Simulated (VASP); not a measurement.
# CeC (Fm-3m) in VASP: further runs

The runs below take CeC through electric field gradients, with PBE.

Program: VASP 6.6.1. These are calculated values, not measurements. Logs are shortened: lines on timing, memory, paths and dates and some standing lists are left out, and cuts for length are marked.

## 1. The structure

It takes space group Fm-3m (No. 225, cubic). The conventional cell has a = 5.192 Å, b = 5.192 Å, c = 5.192 Å, α = 90.00°, β = 90.00°, γ = 90.00°. Ce (site symmetry m-3m) is surrounded by 6 C at 2.60 Å. Around C (site symmetry m-3m) lie 6 Ce at 2.60 Å.

The cell comes from a database or a generator and needn't be the stable form of this composition.

## 2. Electric field gradients, PBE, collinear spin, typed start

Input file INCAR:

```
ALGO     = Fast           # electronic algorithm
EDIFF    = 1E-8           # SCF threshold, eV
ENCUT    = 520            # plane-wave cutoff, eV
GGA      = PE             # functional
ISIF     = 2              # what is computed and relaxed
ISMEAR   = -1             # smearing method
ISPIN    = 2              # spin polarisation
LASPH    = True           # aspherical terms in the spheres
LCHARG   = False          # write CHGCAR
LEFG     = True         
LMAXMIX  = 6              # l up to which the mixer works
LORBIT   = 11             # projections on sites
LREAL    = False          # projectors in reciprocal space
LWAVE    = False          # write WAVECAR
MAGMOM   = 1 0            # initial moments
NBANDS   = 19             # bands
NELM     = 150            # most SCF steps
PREC     = Accurate       # precision mode
SIGMA    = 0.08           # smearing width, eV
```

Input file KPOINTS:

```
k-points
0
Gamma
  12 12 12
```

Input file POSCAR:

```
CeC
1.0
    0.0000000000      2.5960195236      2.5960195236
    2.5960195236      0.0000000000      2.5960195236
    2.5960195236      2.5960195236      0.0000000000
Ce C
1 1
Direct
    0.0000000000      0.0000000000      0.0000000000
    0.5000000000      0.5000000000      0.5000000000
```

Potentials or basis: VASP PAW PBE potentials, release 64 (Ce, C).

The run is started by

```bash
cat potpaw_PBE.64/Ce/POTCAR potpaw_PBE.64/C/POTCAR > POTCAR
mpirun -np 1 vasp_std > vasp.out
```

OUTCAR:

```text
EDIFF = 1E-8
   ENCUT = 520
   GGA = PE
   ISIF = 2
   ISMEAR = -1
   ISPIN = 2
   LASPH = True
   LORBIT = 11
   LREAL = False
   NELM = 150
   PREC = Accurate

 ion  position               nearest neighbor table
   1  0.000  0.000  0.000-   2 2.60   2 2.60   2 2.60   2 2.60   2 2.60   2 2.60
   2  0.500  0.500  0.500-   1 2.60   1 2.60   1 2.60   1 2.60   1 2.60   1 2.60

  LATTYP: Found a face centered cubic cell.
 ALAT       =     5.1920390472

  Lattice vectors:

 A1 = (   0.0000000000,   2.5960195236,   2.5960195236)
 A2 = (   2.5960195236,   0.0000000000,   2.5960195236)
 A3 = (   2.5960195236,   2.5960195236,   0.0000000000)

Analysis of symmetry for initial positions (statically):
=====================================================================
 Subroutine PRICEL returns:
 Original cell was already a primitive cell.

 Routine SETGRP: Setting up the symmetry group for a
 face centered cubic supercell.

 Subroutine GETGRP returns: Found 48 space group operations
 (whereof 48 operations were pure point group operations)
 out of a pool of 48 trial point group operations.

The static configuration has the point symmetry O_h .

Analysis of symmetry for dynamics (positions and initial velocities):
=====================================================================
 Subroutine PRICEL returns:
 Original cell was already a primitive cell.

 Routine SETGRP: Setting up the symmetry group for a
 face centered cubic supercell.

 Subroutine GETGRP returns: Found 48 space group operations
 (whereof 48 operations were pure point group operations)
 out of a pool of 48 trial point group operations.

The dynamic configuration has the point symmetry O_h .

Analysis of structural, dynamic, and magnetic symmetry:
=====================================================================
 Subroutine PRICEL returns:
 Original cell was already a primitive cell.

 Routine SETGRP: Setting up the symmetry group for a
 face centered cubic supercell.

 Subroutine GETGRP returns: Found 48 space group operations
 (whereof 48 operations were pure point group operations)
 out of a pool of 48 trial point group operations.

The overall configuration has the point symmetry O_h .

 Subroutine INISYM returns: Found 48 space group operations
 (whereof 48 operations are pure point group operations),
 and found     1 'primitive' translations

----------------------------------------------------------------------------------------

                                     Primitive cell

  volume of cell :      34.9908

  direct lattice vectors                    reciprocal lattice vectors
     0.000000000  2.596019524  2.596019524    -0.192602558  0.192602558  0.192602558
     2.596019524  0.000000000  2.596019524     0.192602558 -0.192602558  0.192602558
     2.596019524  2.596019524  0.000000000     0.192602558  0.192602558 -0.192602558

  length of vectors
     3.671326018  3.671326018  3.671326018     0.333597416  0.333597416  0.333597416

  position of ions in fractional coordinates (direct lattice)
     0.000000000  0.000000000  0.000000000
     0.500000000  0.500000000  0.500000000

  ion indices of the primitive-cell ions
   primitive index   ion index
                 1           1
                 2           2

----------------------------------------------------------------------------------------

 KPOINTS: k-points

Automatic generation of k-mesh.
 Grid dimensions read from file:
 generate k-points for:   12   12   12

 Generating k-lattice:

  Cartesian coordinates                     Fractional coordinates (reciprocal lattice)
    -0.016050213  0.016050213  0.016050213     0.083333333  0.000000000  0.000000000
     0.016050213 -0.016050213  0.016050213     0.000000000  0.083333333  0.000000000
     0.016050213  0.016050213 -0.016050213     0.000000000  0.000000000  0.083333333

  Length of vectors
     0.027799785  0.027799785  0.027799785

  Shift w.r.t. Gamma in fractional coordinates (k-lattice)
     0.000000000  0.000000000  0.000000000

 Subroutine IBZKPT returns following result:
 ===========================================

 Found     72 irreducible k-points:

 Following reciprocal coordinates:
            Coordinates               Weight
  0.000000  0.000000  0.000000      1.000000
  0.083333  0.000000  0.000000      8.000000
  0.166667  0.000000  0.000000      8.000000
  0.250000  0.000000  0.000000      8.000000
  0.333333  0.000000  0.000000      8.000000
  0.416667  0.000000  0.000000      8.000000
[... 16 lines left out ...]
  0.500000  0.166667  0.000000     24.000000
 -0.416667  0.166667  0.000000     24.000000
 [... further k-points ...]
   k-points           NKPTS =     72   k-points in BZ     NKDIM =     72   number of bands    NBANDS=     19
   number of dos      NEDOS =    301   number of ions     NIONS =      2
   total plane-waves  NPLWV =  21952
   dimension x,y,z NGX =    28 NGY =   28 NGZ =   28
   dimension x,y,z NGXF=    56 NGYF=   56 NGZF=   56
   ions per type =               1   1
   NGX,Y,Z   is equivalent  to a cutoff of  12.68, 12.68, 12.68 a.u.
   NGXF,Y,Z  is equivalent  to a cutoff of  25.36, 25.36, 25.36 a.u.
 SYSTEM =  unknown system
   PREC   = accura    normal or accurate (medium, high low for compatibility)
   ISTART =      0    job   : 0-new  1-cont  2-samecut
   ICHARG =      2    charge: 1-file 2-atom 10-const
   ISPIN  =      2    spin polarized calculation?
   LNONCOLLINEAR =      F non collinear calculations
   LSORBIT =      F    spin-orbit coupling
   LASPH  =      T    aspherical Exc in radial PAW
   ENCUT  =  520.0 eV  38.22 Ry    6.18 a.u.   6.83  6.83  6.83*2*pi/ulx,y,z
   NELM   =    150;   NELMIN=  2; NELMDL= -5     # of ELM steps
   EDIFF  = 0.1E-07   stopping-criterion for ELM
   LREAL  =      F    real-space projection
   EDIFFG = 0.1E-06   stopping-criterion for IOM
   NSW    =      0    number of steps for IOM
   IBRION =     -1    ionic relax: 0-MD 1-quasi-New 2-CG
   NFREE  =      0    steps in history (QN), initial steepest desc. (CG)
   ISIF   =      2    stress and relaxation
   ISYM   =      2    0-nonsym 1-usesym 2-fastsym
   POTIM  = 0.5000    time-step for ionic-motion
   TEBEG  =    0.0;   TEEND  =   0.0 temperature during run
   PSTRESS=    0.0 pullay stress
   NELECT =      16.0000    total number of electrons
   NUPDOWN=      -1.0000    fix difference up-down
   EMIN   =  10.00;   EMAX   =-10.00  energy-range for DOS
   EFERMI =   0.00;   METHOD = LEGACY
   ISMEAR =    -1;   SIGMA  =   0.08  broadening in eV -4-tet -1-fermi 0-gaus
   EFERMI_NEDOS =   21; number of points for ismear=-14 and -15
   IALGO  =     68    algorithm
   IMIX   =      4    mixing-type and parameters
     AMIX     =   0.40;   BMIX     =  1.00
     AMIX_MAG =   1.60;   BMIX_MAG =  1.00
  volume/ion in A,a.u.               =      17.50       118.06
  Fermi-wavevector in a.u.,A,eV,Ry     =   1.261237  2.383393 21.643060  1.590720
  Thomas-Fermi vector in A             =   2.394707
   LORBIT       =     11    0 simple, 1 ext, 2 COOP (PROOUT), +10 PAW based schemes
   GGA     = PE    functional components
   LHFCALC =     F    Hartree Fock is set to
   AEXX    =    0.0000 exact exchange contribution
   IVDW    =     0    specifies the selected vdW correction
   LEPSILON=     F    determine dielectric tensor
   LRPA    =     F    only Hartree local field effects (RPA)
 spin polarized calculation
 RMM-DIIS sequential band-by-band and
  energy-cutoff  :      520.00
  volume of cell :       34.99
 maximum number of plane-waves:       960
   NGX = 13   NGY = 13   NGZ = 13

 number of electron      16.0000000 magnetization       0.0002040

 number of electron      16.0000000 magnetization      -0.0000009

 Free energy of the ion-electron system (eV)
  ---------------------------------------------------
  ext. energy  EPLUGINS =         0.00000000
  ---------------------------------------------------
  free energy    TOTEN  =       -15.28094455 eV

  energy without entropy =      -15.24251705  energy(sigma->0) =      -15.26173080

 E-fermi :   7.3676     XC(G=0): -11.2641

 val. band max:        7.3626677792   @ k =   0.2500   0.2500   0.0000
 cond. band min:       7.3903223540   @ k =   0.4167   0.3333   0.0833
 fundamental gap:      0.0276545748
 Fermi energy:         7.3676424764

 spin component 1

 k-point     1 :       0.0000    0.0000    0.0000
  band No.  band energies     occupation
      1     -26.5752      1.00000
      2      -8.5766      1.00000
      3      -8.5766      1.00000
      4      -8.5766      1.00000
      5      -1.7277      1.00000
      6       6.7626      0.99948
[... 11 lines left out ...]
     18      10.3065      0.00000
     19      11.7124      0.00000
[... 489 lines left out ...]
      3      -9.0297      1.00000
      4      -8.7725      1.00000
      5       0.1047      1.00000
      6       4.7319      1.00000
[... 11 lines left out ...]
     18      13.1883      0.00000
     19      16.2367      0.00000

 [... further k-points ...]

 spin component 2

 k-point     1 :       0.0000    0.0000    0.0000
  band No.  band energies     occupation
      1     -26.5752      1.00000
      2      -8.5766      1.00000
      3      -8.5766      1.00000
      4      -8.5766      1.00000
      5      -1.7277      1.00000
      6       6.7626      0.99948
[... 11 lines left out ...]
     18      10.3065      0.00000
     19      11.7124      0.00000
[... 489 lines left out ...]
      3      -9.0297      1.00000
      4      -8.7725      1.00000
      5       0.1047      1.00000
      6       4.7319      1.00000
[... 11 lines left out ...]
     18      13.1883      0.00000
     19      16.2367      0.00000

 [... further k-points ...]

------------------------ aborting loop because EDIFF is reached ----------------------------------------

  FORCE on cell =-STRESS in cart. coord.  units (eV):
  Direction    XX          YY          ZZ          XY          YZ          ZX
  --------------------------------------------------------------------------------------
  -------------------------------------------------------------------------------------
  Total       -0.0006634     -0.0006634     -0.0006634      0.0000000      0.0000000      0.0000000
  in kB       -0.0303774     -0.0303774     -0.0303774      0.0000000      0.0000000      0.0000000
  external PRESSURE =      -0.0303774 kB  Pullay stress =       0.0000000 kB

 VOLUME and BASIS-vectors are now :
 -----------------------------------------------------------------------------
  energy-cutoff  :      520.00
  volume of cell :       34.99
      direct lattice vectors                 reciprocal lattice vectors
     0.000000000  2.596019524  2.596019524    -0.192602558  0.192602558  0.192602558
     2.596019524  0.000000000  2.596019524     0.192602558 -0.192602558  0.192602558
     2.596019524  2.596019524  0.000000000     0.192602558  0.192602558 -0.192602558

 POSITION                                       TOTAL-FORCE (eV/Angst)
 -----------------------------------------------------------------------------------
      0.00000      0.00000      0.00000         0.000000     -0.000000     -0.000000
      2.59602      2.59602      2.59602        -0.000000      0.000000      0.000000
 -----------------------------------------------------------------------------------
    total drift:                                0.000000      0.000000      0.000000

  FREE ENERGIE OF THE ION-ELECTRON SYSTEM (eV)
  ---------------------------------------------------
  free  energy   TOTEN  =       -15.2809445506 eV

  energy  without entropy=      -15.2425170547  energy(sigma->0) =      -15.26173080

 Electric field gradients (V/A^2)
---------------------------------------------------------------------
 ion       V_xx      V_yy      V_zz      V_xy      V_xz      V_yz
---------------------------------------------------------------------
   1       0.000     0.000    -0.000     0.000     0.000     0.000
   2      -0.000    -0.000    -0.000     0.000     0.000     0.000
---------------------------------------------------------------------

 Electric field gradients after diagonalization (V/A^2)
 (convention: |V_zz| > |V_xx| > |V_yy|)
----------------------------------------------------------------------
 ion       V_xx      V_yy      V_zz     asymmetry (V_yy - V_xx)/ V_zz
----------------------------------------------------------------------
   1      -0.000    -0.000     0.001       0.000
   2      -0.000    -0.000     0.001       0.000
----------------------------------------------------------------------

           NMR quadrupolar parameters

 Cq : quadrupolar parameter    Cq=e*Q*V_zz/h
 eta: asymmetry parameters     (V_yy - V_xx)/ V_zz
 Q  : nuclear electric quadrupole moment in mb (millibarn)
----------------------------------------------------------------------
 ion       Cq(MHz)       eta       Q (mb)
----------------------------------------------------------------------
   1       0.000       0.000       1.000
   2       0.000       0.000       1.000
----------------------------------------------------------------------

 total charge

# of ion       s       p       d       f       tot
--------------------------------------------------
    1        2.042   5.740   1.013   0.865   9.660
    2        0.912   1.362   0.000   0.000   2.274
--------------------------------------------------
tot          2.953   7.102   1.013   0.865  11.934

 magnetization (x)

# of ion       s       p       d       f       tot
--------------------------------------------------
    1       -0.000   0.000  -0.000  -0.000  -0.000
    2        0.000   0.000   0.000   0.000   0.000
--------------------------------------------------
tot         -0.000   0.000  -0.000  -0.000  -0.000
```

Wall time 4.2 min (1 thread of Intel Xeon 6975P-C (Granite Rapids), shared host); peak memory 0.24 GiB.

Results:

```yaml
Free_energy: -15.2809 eV
Pressure: 0.0 GPa
Band_gap_on_the_k_mesh: none (metal or under the smearing width)
Net_moment: 0.00 μB per cell
Valence_electrons_inside_the_program's_atomic_spheres: Ce 9.66; C 2.27
```

Electric field gradients, principal values (V/Å²):
| atom | Vxx | Vyy | Vzz |
| --- | --- | --- | --- |
| 1 Ce | 0.000 | 0.000 | 0.001 |
| 2 C | 0.000 | 0.000 | 0.001 |

Caveat: the magnetic or orbital state may not be the lowest; spin-orbit coupling is left out, which moves the levels of the heavy elements; without U or exact exchange the f levels are misplaced, which can close gaps and shift moments and volumes. The state reached can hang on the start; a lower one may exist.

[end of part 1 of 2]
